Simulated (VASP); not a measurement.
Runs of VASP 6.6.1 on Tl2Ge3. The structure is hexagonal, space group P6/mmm (No. 191). The conventional cell has a = 3.937 Å, b = 3.937 Å, c = 9.392 Å, α = 90.00°, β = 90.00°, γ = 120.00°. Tl (site symmetry 6mm) is surrounded by 1 Tl at 2.73 Å. Ge (site symmetry -6m2) has 6 Ge at 2.27 Å as nearest neighbours. Ge (site symmetry 6/mmm) is surrounded by 6 Ge at 2.27 Å. The cell was built by a generator and needn't be a form met in nature.

```csv
task,level,potentials or basis,spin,cell,k mesh,cutoff (eV),smearing,gap on the mesh (eV),pressure (GPa),relaxed volume (Å³/atom),largest force (eV/Å)
single point,PBE,"VASP PAW PBE potentials, release 64 (Tl_d, Ge_d)",off,as given,8 × 8 × 3,520,fermi-dirac 0.05 eV,none,29.9,-,1.62
relaxation of cell and atoms,LDA,"VASP PAW LDA potentials, release 64 (Tl_d, Ge_d)",off,relaxed,8 × 8 × 3,600,gaussian 0.05 eV,none,0.0,31.90,-
band structure,PBE+MBD,"VASP PAW PBE potentials, release 64 (Tl_d, Ge_d)",off,as given,8 × 8 × 3,520,fermi-dirac 0.1 eV,-,(b),-,(a)
relaxation of cell and atoms,PBE,"VASP PAW PBE potentials, release 64 (Tl_d, Ge_d)",off,relaxed,8 × 8 × 3,600,gaussian 0.05 eV,none,0.0,37.13,0.01
optical spectrum,PBEsol+D3,"VASP PAW PBE potentials, release 64 (Tl_d, Ge_d)","SOC, no magnetisation",as given,6 × 6 × 3,520,gaussian 0.01 eV,-,27.8,-,1.19
```

Fill in the values left out.

(a) 1.84; (b) 26.9.

Caveats: forces of over 1 eV/Å show positions far from the minimum, so gaps and moduli don't describe the material at rest (some runs); the volume moved by over 15 % at a fixed basis, so the end points are rough (some runs); so large a pressure means that the cell lies far from this level's equilibrium, or that cutoff or potentials fall short (some runs); the pressure on the cell as given is tens of GPa (some runs); spin-orbit coupling is left out, which moves the levels of the heavy elements (some runs); pairwise dispersion overbinds metals, which lowers pressure and volume (some runs); spectra need much finer meshes, so this one isn't converged (some runs).

A k mesh can miss the band edges, and rows without SOC leave out spin-orbit coupling on Ge, Tl.

A gap of «none» marks a metal or a gap under the smearing width.

Run times: 5 timed runs behind this (inputs of 5 atoms) took 67 s to 18 min of wall time each (median 8.2 min), on one MPI rank of Intel Xeon 6975P-C (Granite Rapids). Of these: PBE single point, 67 s; LDA cell relaxation, 13 min; PBE cell relaxation, 18 min. Launch command of the longest: `mpirun -np 1 vasp_std > vasp.out`. This isn't a like-for-like benchmark. The hosts were shared with other jobs.
